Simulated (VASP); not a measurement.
Level of theory: PW91 GGA, VASP's PBE PAW potentials (set 64) (plane waves; VASP 6.6.1).

Input for VASP

KPOINTS:
```
Automatic mesh
0
Gamma
14 14 14
0 0 0
```

**POSCAR**
```
NbN
2.211580
  0.0000000000   0.9999998745   0.9999998745
  0.9999998745   0.0000000000   0.9999998745
  0.9999998745   0.9999998745   0.0000000000
Nb N
1 1
Cartesian
  0.0000000000   0.0000000000   0.0000000000
  0.9999998745   0.9999998745   0.9999998745
```

**INCAR**
```
ENCUT = 520   # plane-wave cut-off (eV)
ALGO = Normal
SYSTEM = NbN
LREAL = .FALSE.   # projection in real space or not
PREC = Accurate
LCHARG = .FALSE.
ISIF = 2
LWAVE = .FALSE.
SIGMA = 0.1
GGA = 91
ISMEAR = 1
LASPH = .TRUE.
LMAXMIX = 4   # l cut-off of mixed one-centre charges
EDIFF = 1E-7   # SCF stop (eV)
NELM = 100   # most electronic steps
```

POTCAR, in this order: Nb_sv N (PBE.64 set). Program: vasp_std.

What does the run give for the energy per atom (σ→0), band gap (on the k-mesh)?

| Property | Result |
|---|---|
| energy per atom (σ→0) | -992.4 kJ/mol of atoms |
| band gap (on the k-mesh) | none (metal, semimetal or under 0.01 eV) |

**OSZICAR**
```
...
DAV:   9    -0.205710822099E+02    0.32321E-02   -0.32267E-02  3732   0.193E+00    0.453E-01
DAV:  10    -0.205711860132E+02   -0.10380E-03   -0.20381E-03  4170   0.570E-01    0.166E-01
DAV:  11    -0.205710784328E+02    0.10758E-03   -0.72374E-04  3636   0.281E-01    0.413E-02
DAV:  12    -0.205710761123E+02    0.23205E-05   -0.43926E-05  3579   0.766E-02    0.809E-03
DAV:  13    -0.205710762589E+02   -0.14667E-06   -0.32297E-06  4359   0.252E-02    0.726E-03
DAV:  14    -0.205710764278E+02   -0.16883E-06   -0.34742E-07  2900   0.746E-03    0.503E-04
DAV:  15    -0.205710764552E+02   -0.27379E-07   -0.28835E-08  1702   0.274E-03
   1 F= -.20571076E+02 E0= -.20570856E+02  d E =-.662761E-03
```

The compound is NbN in the rock salt structure, the cubic δ form, which competes with hexagonal ones. It was relaxed first. VASP warned that the highest band is occupied, so more bands are needed.
